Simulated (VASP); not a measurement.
Computed with LDA (Ceperley-Alder, Perdew-Zunger), VASP's LDA PAW potentials (set 64) (plane waves; VASP).

VASP ran on this input.

INCAR:
```
ICHARG = 11
ISMEAR = 0
PREC = Accurate
LCHARG = .False.
LASPH = .True.   # aspherical one-centre terms
SYSTEM = PtSe2
LREAL = .False.   # projection in real space or not
ALGO = Normal
LMAXMIX = 6
NELM = 100   # most electronic steps
LWAVE = .False.
LORBIT = 11
ENCUT = 400   # plane-wave cut-off (eV)
SIGMA = 0.05
EDIFF = 1E-7   # SCF stop (eV)
```

KPOINTS:
```
k-points along high-symmetry lines
10
Line-mode
Reciprocal
  0.000000   0.000000   0.000000 ! GAMMA
  0.500000  -0.000000   0.000000 ! M

  0.500000  -0.000000   0.000000 ! M
  0.333333   0.333333   0.000000 ! K

  0.333333   0.333333   0.000000 ! K
  0.000000   0.000000   0.000000 ! GAMMA

  0.000000   0.000000   0.000000 ! GAMMA
  0.000000   0.000000   0.500000 ! A

  0.000000   0.000000   0.500000 ! A
  0.500000  -0.000000   0.500000 ! L

  0.500000  -0.000000   0.500000 ! L
  0.333333   0.333333   0.500000 ! H

  0.333333   0.333333   0.500000 ! H
  0.000000   0.000000   0.500000 ! A

  0.500000  -0.000000   0.500000 ! L
  0.500000  -0.000000   0.000000 ! M

  0.333333   0.333333   0.500000 ! H
  0.333333   0.333333   0.000000 ! K
```

File POSCAR:
```
PtSe2
1
    1.8711910789    -3.2409982653     0.0000000000
    1.8711910789     3.2409982653    -0.0000000000
    0.0000000000    -0.0000000000     4.7640480697
Pt Se
1 2
Direct
  0.0000000000   0.0000000000   1.0000000000
  0.3333330000   0.6666670000   0.2653972413
  0.6666670000   0.3333330000   0.7346027587
```

POTCAR, in this order: Pt Se (LDA.64 set). Program: vasp_std. Read from the step before: CHGCAR.

Output of the run:

OSZICAR:
```
       N       E                     dE             d eps       ncg     rms          rms(c)
DAV:   1     0.926613611924E+02    0.92661E+02   -0.89155E+03  2852   0.104E+03
DAV:   2    -0.131820086886E+02   -0.10584E+03   -0.10348E+03  3435   0.215E+02
DAV:   3    -0.168038481441E+02   -0.36218E+01   -0.35930E+01  3260   0.419E+01
DAV:   4    -0.168295955541E+02   -0.25747E-01   -0.25738E-01  3344   0.388E+00
DAV:   5    -0.168299092883E+02   -0.31373E-03   -0.31373E-03  3408   0.405E-01
DAV:   6    -0.168299168784E+02   -0.75901E-05   -0.75897E-05  3407   0.612E-02
DAV:   7    -0.168299170941E+02   -0.21573E-06   -0.21625E-06  3428   0.989E-03
DAV:   8    -0.168299171000E+02   -0.59222E-08   -0.58553E-08  2767   0.169E-03
   1 F= -.16829917E+02 E0= -.16828797E+02  d E =-.224046E-02
```

**OUTCAR**
```
 val. band max:        7.0448525506   @ k =   0.0741   0.0741   0.0000

 cond. band min:       7.0820221179   @ k =   0.3889   0.2222   0.0000



 k-point     1 :       0.0000    0.0000    0.0000
  band No.  band energies     occupation
      1      -8.8335      2.00000
      2      -5.5397      2.00000
      3      -0.2584      2.00000
      4       0.6112      2.00000
      5       0.6112      2.00000
      6       3.1493      2.00000
      7       3.1493      2.00000
      8       4.5715      2.00000
      9       6.0557      2.00000
     10       6.0558      2.00000
     11       7.9335      0.00000
     12       8.1673      0.00000
     13       8.1673      0.00000
     14      10.2406      0.00000
     15      11.2480      0.00000

 k-point     2 :       0.0556    0.0000    0.0000
  band No.  band energies     occupation
      1      -8.7986      2.00000
      2      -5.5624      2.00000
      3      -0.2152      2.00000
      4       0.6340      2.00000
      5       0.6476      2.00000
      6       3.1045      2.00000
      7       3.1239      2.00000
      8       4.4969      2.00000
      9       5.8861      2.00000
     10       5.9974      2.00000
     11       7.5246      0.00000
     12       8.2157      0.00000
     13       8.4519      0.00000
     14      10.5002      0.00000
     15      11.4627      0.00000

 k-point     3 :       0.1111    0.0000    0.0000
  band No.  band energies     occupation
      1      -8.6953      2.00000
      2      -5.6278      2.00000
      3      -0.0881      2.00000
      4       0.7008      2.00000
      5       0.7541      2.00000
      6       2.9519      2.00000
      7       3.0553      2.00000
      8       4.2628      2.00000
      9       5.5390      2.00000
     10       5.8298      2.00000
     11       6.9980      1.95150
     12       8.3549      0.00000
     13       8.6697      0.00000
     14      11.0928      0.00000
     15      12.0206      0.00000

...
```

The density is held fixed in this step, so its total energy and stress have no physical meaning. Unless said otherwise, spin-orbit coupling is left out, though it shifts the bands of the heavy elements here.

The compound is PtSe2 in the 1T layered structure. It has no gap here: band 11 is empty at Γ but filled further along the path, so it crosses the Fermi level. The "val. band max" and "cond. band min" above are only the sampled levels nearest to the Fermi level on either side, not the edges of a gap. It was relaxed first, which changed the volume by -6 %.
